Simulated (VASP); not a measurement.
```
CELL_PARAMETERS angstrom
      0.00000     2.67905     2.72461
      2.73721     0.00000     2.72461
      2.73721     2.67905     0.00000
ATOMIC_POSITIONS crystal
  Ca 0.00000 0.00000 0.00000
  F  0.25000 0.25000 0.25000
  F  0.73699 0.76301 0.76301
```

The base run (VASP): PBE GGA, plane waves, VASP's PBE PAW potentials (set 64). Numerical set-up: 520 eV cut-off, 6×6×6 Γ-centred mesh, Gaussian smearing of 0.050 eV, potentials Ca_sv F.

One setting is varied; ΔE counts from the most expensive setting. The base run took about 20 core-seconds. Costs are core time on shared hosts, one run each; read them as rough ratios.

The pressure holds a Pulay error that falls with the cut-off, as the column shows.

```json
[
 {"setting": "ENCUT = 275", "cost over the base run": "about 1/2", "electronic steps": "13", "ΔE (meV/atom)": "-106.5", "pressure (GPa)": "-90.91"},
 {"setting": "ENCUT = 450", "cost over the base run": "within a factor of 2", "electronic steps": "13", "ΔE (meV/atom)": "-0.6", "pressure (GPa)": "2.29"},
 {"setting": "base run", "cost over the base run": "reference", "electronic steps": "13", "ΔE (meV/atom)": "2.5", "pressure (GPa)": "4.45"},
 {"setting": "ENCUT = 425", "cost over the base run": "within a factor of 2", "electronic steps": "13", "ΔE (meV/atom)": "-4.4", "pressure (GPa)": "-0.12"},
 {"setting": "ENCUT = 600", "cost over the base run": "within a factor of 2", "electronic steps": "13", "ΔE (meV/atom)": "1.0", "pressure (GPa)": "4.32"},
 {"setting": "ENCUT = 625", "cost over the base run": "within a factor of 2", "electronic steps": "13", "ΔE (meV/atom)": "0.5", "pressure (GPa)": "4.26"},
 {"setting": "ENCUT = 525", "cost over the base run": "within a factor of 2", "electronic steps": "13", "ΔE (meV/atom)": "2.6", "pressure (GPa)": "4.47"},
 {"setting": "ENCUT = 650", "cost over the base run": "within a factor of 2", "electronic steps": "13", "ΔE (meV/atom)": "0.0", "pressure (GPa)": "4.23"}
]
```

Left out are runs that failed, have no time on record or changed the cell.

The compound is CaF2 in the fluorite structure. The cell was not relaxed at this level, it is distorted from the ideal structure.
